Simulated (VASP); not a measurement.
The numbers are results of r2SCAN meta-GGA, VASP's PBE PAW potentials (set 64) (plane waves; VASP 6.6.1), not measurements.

Gaps are without spin-orbit coupling.

```yaml
volume_per_atom: 13.51 Å³/atom
band gap (over mesh and band path): 4.44 eV
smallest direct gap (over mesh and band path): 5.30 eV
```

Problem. Which relaxed crystal gives these values?
A. SiS2, I-42d (122)
B. NaH, Fm-3m (225)
C. NaTlO, P6_3mc (186)
D. TiO2, C2/c (15)

Solution. B, NaH, Fm-3m (225)
